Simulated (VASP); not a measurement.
# Nb3Ru (Fm-3m) in VASP: a series of runs, part 2 of 2

VASP 6.6.1. Earlier steps stand in the parts before.

### Step 3. Relaxation of cell and atoms, r2SCAN

This run uses another cell than the first one, of 16.85 Å³/atom.

POSCAR

```
Nb3Ru
1.0
    0.0000000000      3.2300000000      3.2300000000
    3.2300000000      0.0000000000      3.2300000000
    3.2300000000      3.2300000000      0.0000000000
Ru Nb
1 3
Direct
    0.0000000000      0.0000000000      0.0000000000
    0.5000000000      0.5000000000      0.5000000000
    0.2500000000      0.2500000000      0.2500000000
    0.7500000000      0.7500000000      0.7500000000
```

INCAR.step1

```
SYSTEM = Nb3Ru
  PREC = Accurate
  ENCUT = 550
  ISMEAR = -1
  SIGMA = 0.05
  LREAL = .False.
  LASPH = .True.
  NELM = 120
  GGA = PE
  ALGO = Normal
  EDIFF = 1E-5
  LWAVE = .True.
  LCHARG = .False.
  GGA_COMPAT = .False.
  IBRION = 2
  ISIF = 3
  EDIFFG = -0.005
  NELMIN = 4
  NSW = 100
```

INCAR.step2

```
SYSTEM = Nb3Ru
  PREC = Accurate
  ENCUT = 550
  EDIFF = 1E-7
  ISMEAR = -1
  SIGMA = 0.05
  LREAL = .False.
  LASPH = .True.
  NELM = 120
  ALGO = Normal
  ISIF = 3
  LWAVE = .False.
  LCHARG = .False.
  METAGGA = R2SCAN
  LMIXTAU = .True.
  IBRION = 2
  NSW = 60
  EDIFFG = -0.03
  ISTART = 1
  GGA_COMPAT = .False.
  NELMIN = 4
```

KPOINTS

```
regular mesh
0
Gamma
  6 6 6
  0 0 0
```

Potentials or basis: VASP PAW PBE potentials, release 64 (Ru_pv, Nb_sv).

Started as:

```console
$ cat potpaw_PBE.64/Ru_pv/POTCAR potpaw_PBE.64/Nb_sv/POTCAR > POTCAR
$ cp INCAR.step1 INCAR
$ mpirun -np 1 vasp_std > vasp.out
$ cp INCAR.step2 INCAR
$ mpirun -np 1 vasp_std > vasp.out
```

OUTCAR:

```text
SYSTEM = Nb3Ru
   PREC = Accurate
   ENCUT = 550
   EDIFF = 1E-7
   ISMEAR = -1
   LREAL = .False.
   LASPH = .True.
   NELM = 120
   ISIF = 3
   METAGGA = R2SCAN
   IBRION = 2
   NSW = 60
   EDIFFG = -0.03
   ISTART = 1
   NELMIN = 4

 ion  position               nearest neighbor table
   1  0.000  0.000  0.000-   4 2.80   4 2.80   4 2.80   3 2.80   3 2.80   3 2.80   4 2.80   3 2.80

   2  0.500  0.500  0.500-   3 2.80   3 2.80   3 2.80   4 2.80   4 2.80   4 2.80   4 2.80   3 2.80

   3  0.250  0.250  0.250-   1 2.80   1 2.80   1 2.80   2 2.80   2 2.80   2 2.80   2 2.80   1 2.80

   4  0.750  0.750  0.750-   2 2.80   2 2.80   2 2.80   1 2.80   1 2.80   1 2.80   2 2.80   1 2.80

  LATTYP: Found a face centered cubic cell.
 ALAT       =     6.4600000000

  Lattice vectors:

 A1 = (   0.0000000000,   3.2300000000,   3.2300000000)
 A2 = (   3.2300000000,   0.0000000000,   3.2300000000)
 A3 = (   3.2300000000,   3.2300000000,   0.0000000000)

Analysis of symmetry for initial positions (statically):
=====================================================================
 Subroutine PRICEL returns:
 Original cell was already a primitive cell.

 Routine SETGRP: Setting up the symmetry group for a
 face centered cubic supercell.

 Subroutine GETGRP returns: Found 48 space group operations
 (whereof 48 operations were pure point group operations)
 out of a pool of 48 trial point group operations.

The static configuration has the point symmetry O_h .

Analysis of symmetry for dynamics (positions and initial velocities):
=====================================================================
 Subroutine PRICEL returns:
 Original cell was already a primitive cell.

 Routine SETGRP: Setting up the symmetry group for a
 face centered cubic supercell.

 Subroutine GETGRP returns: Found 48 space group operations
 (whereof 48 operations were pure point group operations)
 out of a pool of 48 trial point group operations.

The dynamic configuration has the point symmetry O_h .

 Subroutine INISYM returns: Found 48 space group operations
 (whereof 48 operations are pure point group operations),
 and found     1 'primitive' translations

----------------------------------------------------------------------------------------

                                     Primitive cell

  volume of cell :      67.3965

  direct lattice vectors                    reciprocal lattice vectors
     0.000000000  3.230000000  3.230000000    -0.154798762  0.154798762  0.154798762
     3.230000000  0.000000000  3.230000000     0.154798762 -0.154798762  0.154798762
     3.230000000  3.230000000  0.000000000     0.154798762  0.154798762 -0.154798762

  length of vectors
     4.567909806  4.567909806  4.567909806     0.268119320  0.268119320  0.268119320

  position of ions in fractional coordinates (direct lattice)
     0.000000000  0.000000000  0.000000000
     0.500000000  0.500000000  0.500000000
     0.250000000  0.250000000  0.250000000
     0.750000000  0.750000000  0.750000000

  ion indices of the primitive-cell ions
   primitive index   ion index
                 1           1
                 2           2
                 3           3
                 4           4

----------------------------------------------------------------------------------------

 KPOINTS: regular mesh

Automatic generation of k-mesh.
 Grid dimensions read from file:
 generate k-points for:    6    6    6

 Generating k-lattice:

  Cartesian coordinates                     Fractional coordinates (reciprocal lattice)
    -0.025799794  0.025799794  0.025799794     0.166666667  0.000000000  0.000000000
     0.025799794 -0.025799794  0.025799794     0.000000000  0.166666667  0.000000000
     0.025799794  0.025799794 -0.025799794     0.000000000  0.000000000  0.166666667

  Length of vectors
     0.044686553  0.044686553  0.044686553

  Shift w.r.t. Gamma in fractional coordinates (k-lattice)
     0.000000000  0.000000000  0.000000000

 Subroutine IBZKPT returns following result:
 ===========================================

 Found     16 irreducible k-points:

 Following reciprocal coordinates:
            Coordinates               Weight
  0.000000  0.000000  0.000000      1.000000
  0.166667  0.000000  0.000000      8.000000
  0.333333  0.000000  0.000000      8.000000
  0.500000  0.000000  0.000000      4.000000
  0.166667  0.166667  0.000000      6.000000
  0.333333  0.166667  0.000000     24.000000
[... 8 lines left out ...]
 -0.333333  0.333333  0.166667     24.000000
 -0.333333  0.500000  0.166667     12.000000
   k-points           NKPTS =     16   k-points in BZ     NKDIM =     16   number of bands    NBANDS=     31
   number of dos      NEDOS =    301   number of ions     NIONS =      4
   total plane-waves  NPLWV =  46656
   dimension x,y,z NGX =    36 NGY =   36 NGZ =   36
   dimension x,y,z NGXF=    72 NGYF=   72 NGZF=   72
   ions per type =               1   3
   NGX,Y,Z   is equivalent  to a cutoff of  13.10, 13.10, 13.10 a.u.
   NGXF,Y,Z  is equivalent  to a cutoff of  26.20, 26.20, 26.20 a.u.
 SYSTEM =  Nb3Ru
   PREC   = accura    normal or accurate (medium, high low for compatibility)
   ISTART =      1    job   : 0-new  1-cont  2-samecut
   ICHARG =      0    charge: 1-file 2-atom 10-const
   ISPIN  =      1    spin polarized calculation?
   LNONCOLLINEAR =      F non collinear calculations
   LSORBIT =      F    spin-orbit coupling
   LASPH  =      T    aspherical Exc in radial PAW
   ENCUT  =  550.0 eV  40.42 Ry    6.36 a.u.   8.73  8.73  8.73*2*pi/ulx,y,z
   NELM   =    120;   NELMIN=  4; NELMDL=  0     # of ELM steps
   EDIFF  = 0.1E-06   stopping-criterion for ELM
   LREAL  =      F    real-space projection
   EDIFFG = -.3E-01   stopping-criterion for IOM
   NSW    =     60    number of steps for IOM
   IBRION =      2    ionic relax: 0-MD 1-quasi-New 2-CG
   NFREE  =      1    steps in history (QN), initial steepest desc. (CG)
   ISIF   =      3    stress and relaxation
   ISYM   =      2    0-nonsym 1-usesym 2-fastsym
   POTIM  = 0.5000    time-step for ionic-motion
   TEBEG  =    0.0;   TEEND  =   0.0 temperature during run
   PSTRESS=    0.0 pullay stress
   NELECT =      53.0000    total number of electrons
   NUPDOWN=      -1.0000    fix difference up-down
   EMIN   =  10.00;   EMAX   =-10.00  energy-range for DOS
   EFERMI =   0.00;   METHOD = LEGACY
   ISMEAR =    -1;   SIGMA  =   0.05  broadening in eV -4-tet -1-fermi 0-gaus
   EFERMI_NEDOS =   21; number of points for ismear=-14 and -15
   IALGO  =     38    algorithm
   IMIX   =      4    mixing-type and parameters
     AMIX     =   0.40;   BMIX     =  1.00
     AMIX_MAG =   1.60;   BMIX_MAG =  1.00
  volume/ion in A,a.u.               =      16.85       113.70
  Fermi-wavevector in a.u.,A,eV,Ry     =   1.511080  2.855528 31.067057  2.283364
  Thomas-Fermi vector in A             =   2.621185
   LORBIT       =      0    0 simple, 1 ext, 2 COOP (PROOUT), +10 PAW based schemes
   METAGGA = R2SCAN    functional components
   LHFCALC =     F    Hartree Fock is set to
   AEXX    =    0.0000 exact exchange contribution
   IVDW    =     0    specifies the selected vdW correction
   LEPSILON=     F    determine dielectric tensor
   LRPA    =     F    only Hartree local field effects (RPA)
 conjugate gradient relaxation of ions
 non-spin polarized calculation
  energy-cutoff  :      550.00
  volume of cell :       67.40
 maximum number of plane-waves:      1994
   NGX = 17   NGY = 17   NGZ = 17

--------------------------------------- Ionic step        1  -------------------------------------------

 number of electron      52.9999999 magnetization

 Free energy of the ion-electron system (eV)
  ---------------------------------------------------
  ext. energy  EPLUGINS =         0.00000000
  ---------------------------------------------------
  free energy    TOTEN  =      -100.92244937 eV

  energy without entropy =     -100.90367052  energy(sigma->0) =     -100.91305994

------------------------ aborting loop because EDIFF is reached ----------------------------------------

  FORCE on cell =-STRESS in cart. coord.  units (eV):
  Direction    XX          YY          ZZ          XY          YZ          ZX
  --------------------------------------------------------------------------------------
  -------------------------------------------------------------------------------------
  Total       -1.1815366     -1.1815366     -1.1815366     -0.0000000      0.0000000      0.0000000
  in kB      -28.0879595    -28.0879595    -28.0879595     -0.0000000      0.0000000      0.0000000
  external PRESSURE =     -28.0879595 kB  Pullay stress =       0.0000000 kB
[... 61 lines left out ...]
  energy  without entropy=     -100.8709731538  energy(sigma->0) =     -100.88019071

--------------------------------------- Ionic step        3  -------------------------------------------

 number of electron      52.9999998 magnetization

 Free energy of the ion-electron system (eV)
  ---------------------------------------------------
  ext. energy  EPLUGINS =         0.00000000
  ---------------------------------------------------
  free energy    TOTEN  =      -100.93034046 eV

  energy without entropy =     -100.91167575  energy(sigma->0) =     -100.92100810

 E-fermi :  11.8050     XC(G=0): -14.0988

 val. band max:       11.7689230715   @ k =   0.5000   0.3333   0.1667
 cond. band min:      11.8704837377   @ k =   0.1667   0.0000   0.0000
 fundamental gap:      0.1015606661
 Fermi energy:        11.8049783702

 k-point     1 :       0.0000    0.0000    0.0000
  band No.  band energies     occupation
      1     -44.6867      2.00000
      2     -44.5344      2.00000
      3     -43.9047      2.00000
      4     -32.2019      2.00000
      5     -32.2019      2.00000
      6     -32.2019      2.00000
[... 564 lines left out ...]
  FREE ENERGIE OF THE ION-ELECTRON SYSTEM (eV)
  ---------------------------------------------------
  free  energy   TOTEN  =      -100.9303404612 eV

  energy  without entropy=     -100.9116757472  energy(sigma->0) =     -100.92100810

 reached required accuracy - stopping structural energy minimisation
```

It took 9.4 min on 1 thread of Intel Xeon Platinum 8259CL at 2.50GHz (Skylake/Cascade Lake), shared host; peak memory 0.25 GiB.

What came out:

```
Free energy                           : -100.9303 eV
Relaxed volume                        : 16.63 Å³/atom
Relaxed cell                          : a = 4.548 Å, b = 4.548 Å, c = 4.548 Å, α = 60.00°, β = 60.00°, γ = 60.00°
Space group after relaxing (to 0.1 Å) : Fm-3m (No. 225)
Energy gained by relaxing             : 2.0 meV/atom
Ionic steps                           : 3
Pressure after relaxing               : 0.0 GPa
Band gap on the k mesh                : zero (an odd number of electrons rules out a gap without spin polarisation)
```

Step by step:
```
step  energy change (eV)  largest force (eV/Å)  pressure (GPa)  volume (Å³)
   1              0.0000                0.0000           -2.81        67.40
   2              0.0330                0.0000            6.89        64.56
   3             -0.0079                0.0000           -0.02        66.52
```

Final structure:
```
Ru Nb
1.0
     0.00000    3.21589    3.21589
     3.21589    0.00000    3.21589
     3.21589    3.21589    0.00000
Ru Nb
1 3
Direct
  0.00000 0.00000 0.00000
  0.50000 0.50000 0.50000
  0.25000 0.25000 0.25000
  0.75000 0.75000 0.75000
```

Caveat: the PAW data sets were made with another functional, which shifts forces and pressure a little.

The gap in the log of VASP goes by the Fermi energy; the results here count the filled bands.